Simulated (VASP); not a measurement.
# CrRhF6 (R-3) in VASP: single point with r2SCAN+U

Aim: the single point of CrRhF6 with r2SCAN+U.

Everything below comes from runs of VASP 6.6.1. Logs are shortened: lines on timing, memory, paths and dates and some standing lists are left out, and cuts for length are marked.

### 1 Starting point

The structure is trigonal, space group R-3 (No. 148). The conventional cell has a = 4.985 Å, b = 4.985 Å, c = 14.165 Å, α = 90.00°, β = 90.00°, γ = 120.00°. Cr (site symmetry -3) has 6 F at 2.15 Å as nearest neighbours. Around Rh (site symmetry -3) lie 6 F at 1.90 Å. F (site symmetry 1) is surrounded by 1 Rh at 1.90 Å and 1 Cr at 2.15 Å.

The cell was built by a generator and needn't be a form met in nature.

### 2 Single point, r2SCAN+U

Input file POSCAR:

```
CrRhF6
1.0
    4.9849505400      0.0000000000      0.0000000000
   -2.4924752700      4.3170976000      0.0000000000
    0.0000000000     -2.8780617200      4.7217517800
Cr Rh F
1 1 6
Direct
    0.0000000000      0.0000000000      0.0000000000
    0.5000000000      0.0000000000      0.5000000000
    0.2743000000      0.1651000000      0.7361000000
    0.5710000000      0.8453000000      0.7361000000
    0.8908000000      0.4618000000      0.7361000000
    0.7257000000      0.8349000000      0.2639000000
    0.4290000000      0.1547000000      0.2639000000
    0.1092000000      0.5382000000      0.2639000000
```

Input file INCAR.step1:

```
PREC = Accurate
ENCUT = 520
ISMEAR = -5
SIGMA = 0.1
LREAL = F
LASPH = T
NELM = 150
LMAXMIX = 4
LDAU = T
LDAUTYPE = 1
LDAUL = 2 -1 -1
LDAUU = 3.34 0 0
LDAUJ = 0.42 0 0
NBANDS = 44
GGA = PE
ALGO = Normal
EDIFF = 1E-4
LWAVE = T
LCHARG = F
```

Input file INCAR.step2:

```
PREC = Accurate
ENCUT = 520
EDIFF = 1E-7
ISMEAR = -1
SIGMA = 0.1
LREAL = F
LASPH = T
NELM = 150
ALGO = Normal
ISIF = 2
LWAVE = F
LCHARG = F
LMAXMIX = 4
LDAU = T
LDAUTYPE = 1
LDAUL = 2 -1 -1
LDAUU = 3.34 0 0
LDAUJ = 0.42 0 0
LDAUPRINT = 1
METAGGA = R2SCAN
LMIXTAU = T
LORBIT = 11
NBANDS = 44
ISTART = 1
```

Input file KPOINTS:

```
regular mesh
0
Gamma
  5 5 5
```

Potentials or basis: VASP PAW PBE potentials, release 64 (Cr_pv, Rh_pv, F).

Run with:

```sh
$ cat potpaw_PBE.64/Cr_pv/POTCAR potpaw_PBE.64/Rh_pv/POTCAR potpaw_PBE.64/F/POTCAR > POTCAR
$ cp INCAR.step1 INCAR
$ mpirun -np 1 vasp_std > vasp.out
$ cp INCAR.step2 INCAR
$ mpirun -np 1 vasp_std > vasp.out
```

OUTCAR:

```text
PREC = Accurate
   ENCUT = 520
   EDIFF = 1E-7
   ISMEAR = -1
   LREAL = F
   LASPH = T
   NELM = 150
   ISIF = 2
   METAGGA = R2SCAN
   LORBIT = 11
   ISTART = 1

 ion  position               nearest neighbor table
   1  0.000  0.000  0.000-   4 2.15   7 2.15   6 2.15   3 2.15   8 2.15   5 2.15
   2  0.500  0.000  0.500-   3 1.90   6 1.90   4 1.90   7 1.90   5 1.90   8 1.90
   3  0.274  0.165  0.736-   2 1.90   1 2.15
   4  0.571  0.845  0.736-   2 1.90   1 2.15
   5  0.891  0.462  0.736-   2 1.90   1 2.15
   6  0.726  0.835  0.264-   2 1.90   1 2.15
   7  0.429  0.155  0.264-   2 1.90   1 2.15
   8  0.109  0.538  0.264-   2 1.90   1 2.15

  LATTYP: Found a trigonal (rhomboedric) cell.
 ALAT       =     5.5297539851
 COS(alpha) =     0.5936684580

  Lattice vectors:

 A1 = (  -0.0000000000,  -2.8780617200,   4.7217517800)
 A2 = (   2.4924752700,   1.4390358800,   4.7217517800)
 A3 = (  -2.4924752700,   1.4390358800,   4.7217517800)

Analysis of symmetry for initial positions (statically):
=====================================================================
 Subroutine PRICEL returns:
 Original cell was already a primitive cell.

 Routine SETGRP: Setting up the symmetry group for a
 trigonal (rhombohedral) supercell.

 Subroutine GETGRP returns: Found  6 space group operations
 (whereof  6 operations were pure point group operations)
 out of a pool of 12 trial point group operations.

The static configuration has the point symmetry S_6 .

Analysis of symmetry for dynamics (positions and initial velocities):
=====================================================================
 Subroutine PRICEL returns:
 Original cell was already a primitive cell.

 Routine SETGRP: Setting up the symmetry group for a
 trigonal (rhombohedral) supercell.

 Subroutine GETGRP returns: Found  6 space group operations
 (whereof  6 operations were pure point group operations)
 out of a pool of 12 trial point group operations.

The dynamic configuration has the point symmetry S_6 .

 Subroutine INISYM returns: Found  6 space group operations
[... 174 lines left out ...]
  o =  0.0927  v =  0.0000  0.0000  0.0000  0.0000  0.0000  0.5251 -0.2681 -0.0000 -0.5564 -0.5856      0.0000  0.0000  0.0000  0.0000  0.0000  0.0000  0.0000  0.0000  0.0000  0.0000
  o =  0.0927  v =  0.0000  0.0000  0.0000  0.0000  0.0000  0.5856 -0.5563  0.0000  0.2681  0.5251      0.0000  0.0000  0.0000  0.0000  0.0000  0.0000  0.0000  0.0000  0.0000  0.0000
  o =  0.0927  v =  0.5856 -0.5563  0.0000  0.2681  0.5251  0.0000  0.0000  0.0000  0.0000  0.0000      0.0000  0.0000  0.0000  0.0000  0.0000  0.0000  0.0000  0.0000  0.0000  0.0000
  o =  0.8467  v =  0.0000  0.0000  0.0000  0.0000  0.0000  0.1580  0.4048  0.0000 -0.6743  0.5970      0.0000  0.0000  0.0000  0.0000  0.0000  0.0000  0.0000  0.0000  0.0000  0.0000
  o =  0.8467  v =  0.1580  0.4048  0.0000 -0.6743  0.5970  0.0000  0.0000  0.0000  0.0000  0.0000      0.0000  0.0000  0.0000  0.0000  0.0000  0.0000  0.0000  0.0000  0.0000  0.0000
  o =  0.8467  v =  0.0000  0.0000  0.0000  0.0000  0.0000 -0.5970 -0.6743  0.0000 -0.4048  0.1580      0.0000  0.0000  0.0000  0.0000  0.0000  0.0000  0.0000  0.0000  0.0000  0.0000
  o =  0.8467  v = -0.5970 -0.6743  0.0000 -0.4048  0.1580  0.0000  0.0000  0.0000  0.0000  0.0000      0.0000  0.0000  0.0000  0.0000  0.0000  0.0000  0.0000  0.0000  0.0000  0.0000

 number of electron      68.9999987 magnetization

 Free energy of the ion-electron system (eV)
  ---------------------------------------------------
  ext. energy  EPLUGINS =         0.00000000
  ---------------------------------------------------
  free energy    TOTEN  =       -70.50109298 eV

  energy without entropy =      -70.28041610  energy(sigma->0) =      -70.39075454

 E-fermi :   1.0617     XC(G=0): -10.5062

 val. band max:        1.0584956922   @ k =   0.0000   0.4000   0.2000
 cond. band min:       1.0692955756   @ k =   0.0000   0.0000   0.0000
 fundamental gap:      0.0107998834
 Fermi energy:         1.0616806456

 k-point     1 :       0.0000    0.0000    0.0000
  band No.  band energies     occupation
      1     -47.5283      2.00000
      2     -47.4495      2.00000
      3     -47.4495      2.00000
      4     -43.5307      2.00000
      5     -43.1774      2.00000
      6     -43.1773      2.00000
[... 1070 lines left out ...]
     43       9.8428      0.00000
     44      12.5064      0.00000

------------------------ aborting loop because EDIFF is reached ----------------------------------------

  FORCE on cell =-STRESS in cart. coord.  units (eV):
  Direction    XX          YY          ZZ          XY          YZ          ZX
  --------------------------------------------------------------------------------------
  -------------------------------------------------------------------------------------
  Total       -1.5604926     -1.5604954     -2.2115418      0.0001177     -0.0000016     -0.0000000
  in kB      -24.6046071    -24.6046504    -34.8698323      0.0018559     -0.0000247     -0.0000000
  external PRESSURE =     -28.0263632 kB  Pullay stress =       0.0000000 kB

 VOLUME and BASIS-vectors are now :
 -----------------------------------------------------------------------------
  energy-cutoff  :      520.00
  volume of cell :      101.61
      direct lattice vectors                 reciprocal lattice vectors
     4.984950540  0.000000000  0.000000000     0.200603796  0.115818554  0.070595186
    -2.492475270  4.317097600  0.000000000     0.000000000  0.231637107  0.141190372
     0.000000000 -2.878061720  4.721751780     0.000000000  0.000000000  0.211785805

 POSITION                                       TOTAL-FORCE (eV/Angst)
 -----------------------------------------------------------------------------------
      0.00000      0.00000      0.00000        -0.000000     -0.000000     -0.000000
      2.49248     -1.43903      2.36088        -0.000000     -0.000000     -0.000000
      0.95586     -1.40579      3.47568        -1.391129     -0.846404      1.336285
      0.73952      1.53070      3.47568         1.428572     -0.781550      1.336285
      3.28957     -0.12491      3.47568        -0.037443      1.627958      1.336285
      1.53661      2.84482      1.24607         1.391129      0.846404     -1.336285
      1.75296     -0.09167      1.24607        -1.428572      0.781550     -1.336285
     -0.79709      1.56394      1.24607         0.037443     -1.627958     -1.336285
 -----------------------------------------------------------------------------------
    total drift:                               -0.000000     -0.000000     -0.000000

  FREE ENERGIE OF THE ION-ELECTRON SYSTEM (eV)
  ---------------------------------------------------
  free  energy   TOTEN  =       -70.5010929755 eV

  energy  without entropy=      -70.2804160951  energy(sigma->0) =      -70.39075454

 total charge

# of ion       s       p       d       tot
------------------------------------------
    1        0.188   6.122   3.811  10.121
    2        0.356   6.380   6.848  13.584
    3        1.742   4.362   0.000   6.104
    4        1.742   4.362   0.000   6.104
    5        1.742   4.362   0.000   6.104
    6        1.742   4.362   0.000   6.104
    7        1.742   4.362   0.000   6.104
    8        1.742   4.362   0.000   6.104
--------------------------------------------------
tot         10.996  38.673  10.659  60.328
```

Wall time 4.8 min (1 thread of Intel Xeon 6975P-C (Granite Rapids), shared host); peak memory 0.32 GiB.

Results:

```yaml
Free_energy: -70.5011 eV
Pressure: -2.8 GPa
Largest_force: 2.106 eV/Å
Band_gap_on_the_k_mesh: none (metal or under the smearing width)
Valence_electrons_inside_the_program's_atomic_spheres: Cr 10.12; Rh 13.58; F 6.10
```

Forces in eV/Å, atoms in the order of the input:
```
Cr   0.000  0.000  0.000
Rh   0.000  0.000  0.000
F   -1.391 -0.846  1.336
F    1.429 -0.782  1.336
F   -0.037  1.628  1.336
F    1.391  0.846 -1.336
F   -1.429  0.782 -1.336
F    0.037 -1.628 -1.336
```

Stress tensor (GPa, compression positive):
```
-2.46  0.00  0.00
 0.00 -2.46  0.00
 0.00  0.00 -3.49
```

Eigenvalues of the final occupation matrices:
```tsv
site	spin	trace	eigenvalues
site 1 d	1	1.91	0.04 0.09 0.09 0.85 0.85
site 1 d	2	1.91	0.04 0.09 0.09 0.85 0.85
```

Caveat: the PAW data sets were made with another functional, which shifts forces and pressure a little; an odd number of electrons without spin polarisation forces a metal; a magnetic or distorted state may lie lower; the run has no spin polarisation; U without spin polarisation on a metal has little footing. Spin polarisation is off, so any magnetic state and its effect on volume and gap are missing.
